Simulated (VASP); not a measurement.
A convergence study with VASP on NbC (rock salt): a few settings are varied, all else stays as given below, so the limit is that of these other settings. The cell's lengths are 1 % over those of the tabulated start and one atom is moved, so it is off equilibrium.

```
NbC
1.0
    0.00000     2.25735     2.25735
    2.25735     0.00000     2.25735
    2.25735     2.25735     0.00000
Nb C
1 1
Direct
  0.00000   0.00000   0.00000
  0.48658   0.51342   0.51342
```

All values below come from PBE GGA, VASP's PBE PAW potentials (set 64) (plane waves; VASP). The last row used: ADDGRID = .TRUE., 600 eV cut-off, 16×16×16 Γ-centred mesh, first-order Methfessel-Paxton smearing of 0.10 eV, potentials Nb_sv C.

| setting | E (eV/atom) | pressure (GPa) | plane waves |
|---|---|---|---|
| ADDGRID = unset, ENCUT = 300, PREC = Low | -10.2668 | -12.70 | 290 |
| ADDGRID = unset, ENCUT = 300, PREC = Normal | -10.2668 | -12.69 | 290 |
| ADDGRID = .TRUE., ENCUT = 300, PREC = Normal | -10.2668 | -12.69 | 290 |
| ADDGRID = .TRUE., ENCUT = 300, PREC = Accurate | -10.2666 | -12.66 | 290 |
| ADDGRID = unset, ENCUT = 400, PREC = Low | -10.2625 | -6.90 | 444 |
| ADDGRID = unset, ENCUT = 400, PREC = Normal | -10.2624 | -6.90 | 444 |
| ADDGRID = .TRUE., ENCUT = 400, PREC = Normal | -10.2624 | -6.89 | 444 |
| ADDGRID = .TRUE., ENCUT = 400, PREC = Accurate | -10.2621 | -6.91 | 444 |
| ADDGRID = unset, ENCUT = 500, PREC = Low | -10.2594 | -5.71 | 604 |
| ADDGRID = unset, ENCUT = 500, PREC = Normal | -10.2594 | -5.71 | 604 |
| ADDGRID = .TRUE., ENCUT = 500, PREC = Normal | -10.2594 | -5.70 | 604 |
| ADDGRID = .TRUE., ENCUT = 500, PREC = Accurate | -10.2594 | -5.71 | 604 |
| ADDGRID = unset, ENCUT = 600, PREC = Low | -10.2597 | -5.79 | 785 |
| ADDGRID = unset, ENCUT = 600, PREC = Normal | -10.2597 | -5.79 | 785 |
| ADDGRID = .TRUE., ENCUT = 600, PREC = Normal | -10.2596 | -5.79 | 785 |
| ADDGRID = .TRUE., ENCUT = 600, PREC = Accurate | -10.2596 | -5.79 | 785 |

Left out are rungs that failed or repeat a setting and relaxations that didn't move; long series are thinned to 24 rows.

The compound is NbC in the rock salt structure. The cell was not relaxed at this level, it is distorted from the ideal structure. The electron count is odd and the run is not spin-polarised, which forces a metal.
